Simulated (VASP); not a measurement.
Calculation: optB86b-vdW, VASP's PBE PAW potentials (set 64) (plane waves; VASP).

Input for VASP

KPOINTS:
```
Automatic mesh
0
Gamma
15 15 15
0 0 0
```

**INCAR**
```
LMAXMIX = 4
LUSE_VDW = .True.
AGGAC = 0.0
PARAM1 = 0.1234
NELM = 100
LCHARG = .True.
NEDOS = 601
LASPH = .True.
LWAVE = .False.
ALGO = Normal
SYSTEM = ZrN
PREC = Accurate
EDIFF = 1E-7   ! SCF stop (eV)
GGA = MK
ISMEAR = -5   ! tetrahedra, Bloechl
PARAM2 = 1.0
LORBIT = 11   ! lm-projected
ISIF = 2
LREAL = .False.   ! projection in real space or not
ENCUT = 520   ! plane-wave cut-off (eV)
```

POSCAR:
```
ZrN
1
    0.0000000000     2.2891157423     2.2891157423
    2.2891157423    -0.0000000000     2.2891157423
    2.2891157423     2.2891157423    -0.0000000000
Zr N
1 1
Direct
  0.0000000000   0.0000000000   0.0000000000
  0.5000000000   0.5000000000   0.5000000000
```

POTCAR, in this order: Zr_sv N (PBE.64 set). Program: vasp_std.

Output

**OSZICAR**
```
       N       E                     dE             d eps       ncg     rms          rms(c)
DAV:   1     0.135645691811E+03    0.13565E+03   -0.95600E+03  2880   0.141E+03
DAV:   2    -0.131828769214E+02   -0.14883E+03   -0.14114E+03  3412   0.371E+02
DAV:   3    -0.200342469753E+02   -0.68514E+01   -0.67749E+01  3908   0.771E+01
DAV:   4    -0.203294851897E+02   -0.29524E+00   -0.29505E+00  3980   0.145E+01
DAV:   5    -0.203348244906E+02   -0.53393E-02   -0.52967E-02  3860   0.179E+00    0.225E+01
DAV:   6    -0.169434708585E+02    0.33914E+01   -0.17777E+01  3548   0.337E+01    0.942E+00
DAV:   7    -0.168708082087E+02    0.72663E-01   -0.11707E+00  3784   0.875E+00    0.651E+00
DAV:   8    -0.168553202137E+02    0.15488E-01   -0.21164E-01  3400   0.423E+00    0.108E+00
DAV:   9    -0.168489835030E+02    0.63367E-02   -0.55180E-02  3760   0.152E+00    0.432E-01
DAV:  10    -0.168487276313E+02    0.25587E-03   -0.41067E-03  3352   0.735E-01    0.222E-01
DAV:  11    -0.168487142423E+02    0.13389E-04   -0.29293E-04  3268   0.206E-01    0.386E-02
DAV:  12    -0.168487109583E+02    0.32840E-05   -0.70244E-06  4076   0.271E-02    0.597E-03
DAV:  13    -0.168487112228E+02   -0.26450E-06   -0.54273E-07  3392   0.760E-03    0.130E-03
DAV:  14    -0.168487112738E+02   -0.50994E-07   -0.49146E-08  1960   0.209E-03
   1 F= -.16848711E+02 E0= -.16848711E+02  d E =0.000000E+00
```

**OUTCAR**
```
------------------------ aborting loop because EDIFF is reached ----------------------------------------
  FORCE on cell =-STRESS in cart. coord.  units (eV):
  Direction    XX          YY          ZZ          XY          YZ          ZX
  --------------------------------------------------------------------------------------
  Total        0.0090523      0.0090523      0.0090523      0.0000000      0.0000000      0.0000000
  in kB        0.6045575      0.6045575      0.6045575      0.0000000      0.0000000      0.0000000
  external PRESSURE =       0.6045575 kB  Pullay stress =       0.0000000 kB
  volume of cell :       23.99
      direct lattice vectors                 reciprocal lattice vectors
     0.000000000  2.289115742  2.289115742    -0.218424954  0.218424954  0.218424954
     2.289115742  0.000000000  2.289115742     0.218424954 -0.218424954  0.218424954
     2.289115742  2.289115742  0.000000000     0.218424954  0.218424954 -0.218424954
  FREE ENERGIE OF THE ION-ELECTRON SYSTEM (eV)
  ---------------------------------------------------
  free  energy   TOTEN  =       -16.8487112738 eV

  energy  without entropy=      -16.8487112738  energy(sigma->0) =      -16.84871127

 total charge

# of ion       s       p       d       tot
------------------------------------------
    1        2.161   6.030   1.683   9.874
    2        1.239   2.484   0.000   3.724
--------------------------------------------------
tot          3.400   8.514   1.683  13.598
```
(Selected blocks of OUTCAR.)

For a metal the tetrahedron method with Blöchl corrections gives inexact stress and forces.

The compound is ZrN in the rock salt structure. It was relaxed first. The electron count is odd and the run is not spin-polarised, which forces a metal.
